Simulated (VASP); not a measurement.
VASP runs on HfS2 (space group P-3m1) share one base input (PBE GGA, plane waves, VASP's PBE PAW potentials (set 64)) and change the settings named in each case.

### INCAR
```
ALGO=Normal
EDIFF=1E-6
ENCUT=300
GGA=PE
ISIF=2
ISMEAR=0
LASPH=.TRUE.
LCHARG=.FALSE.
LMAXMIX=6
LREAL=.FALSE.
LWAVE=.FALSE.
NELM=100
PREC=Accurate
SIGMA=0.01
SYSTEM=HfS2
```

**KPOINTS**
```
Automatic mesh
0
Gamma
7 7 4
0 0 0
```

POSCAR:
```
HfS2
1
    3.6170940000     0.0000000000     0.0000000000
   -1.8085470000     3.1324950000     0.0000000000
    0.0000000000     0.0000000000     6.0180160000
Hf S
1 2
Direct
  0.0000000000   0.0000000000   0.0000000000
  0.6666670000   0.3333330000   0.7639500000
  0.3333330000   0.6666670000   0.2360500000
```

POTCAR, in this order: Hf_pv S (PBE.64 set). Program: vasp_std.

**Question.** The input is changed, and against the base run the pressure drops by 0.01 GPa. Name the change that produced these shifts.
A. LDAU = .TRUE., LDAUJ = 0 0, LDAUL = 2 -1, LDAUTYPE = 2, LDAUU = 7.0 0
B. GGA removed, POTCAR Hf_pv S (LDA.64 set)
C. KPOINTS 2×2×1 Γ-centred mesh
D. GGA_COMPAT = .FALSE., LNONCOLLINEAR = .TRUE., LSORBIT = .TRUE., MAGMOM = 0.0 0.0 0.0 0.0 0.0 0.0 0.0 0.0 0.0, program vasp_ncl

**Answer.** D, GGA_COMPAT = .FALSE., LNONCOLLINEAR = .TRUE., LSORBIT = .TRUE., MAGMOM = 0.0 0.0 0.0 0.0 0.0 0.0 0.0 0.0 0.0, program vasp_ncl

At this cut-off the stress carries a Pulay error, which pulls relaxed volumes low.

The structure comes from a computed database's HfS2 entry; how it stands against other phases isn't given here. The cell was not relaxed at this level, and it may have been scaled.
